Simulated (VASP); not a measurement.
A convergence study with VASP on Sn (diamond): one setting is varied, all else stays as given below, so the limit is that of these other settings. The cell's lengths are 1 % over those of the tabulated start and one atom is moved, so it is off equilibrium.

```xyz
2
Lattice="0.0000 3.2769 3.2769 3.2769 0.0000 3.2769 3.2769 3.2769 0.0000" Properties=species:S:1:pos:R:3 pbc="T T T"
Sn     0.0000     0.0000     0.0000
Sn     1.6991     1.6385     1.6385
```

Computed with LDA (Ceperley-Alder, Perdew-Zunger), VASP's LDA PAW potentials (set 64) (plane waves; VASP). The tightest run used: 1000 eV cut-off, 8×8×8 Γ-centred mesh, Gaussian smearing of 0.050 eV, potentials Sn_d.

| setting | E (eV/atom) | pressure (GPa) | largest force (eV/Å) | plane waves |
|---|---|---|---|---|
| ENCUT = 150 | -0.4146 | -195.42 | 0.330 | 304 |
| ENCUT = 250 | -4.4555 | -1.55 | 0.374 | 648 |
| ENCUT = 350 | -4.4536 | -1.71 | 0.373 | 1058 |

Q: These are the cheaper rows. Estimate the results at ENCUT = 1000, and how far the last row shown lies from them.

A: 
| quantity | tightest run | last row shown is off by |
|---|---|---|
| E (eV/atom) | -4.4547 | 0.0012 |
| pressure (GPa) | -1.37 | -0.33 |
| largest force (eV/Å) | 0.373 | 0.000 |

The compound is Sn in the diamond structure, grey tin, stable below 13 °C. The cell was not relaxed at this level, atoms are displaced from their ideal sites.
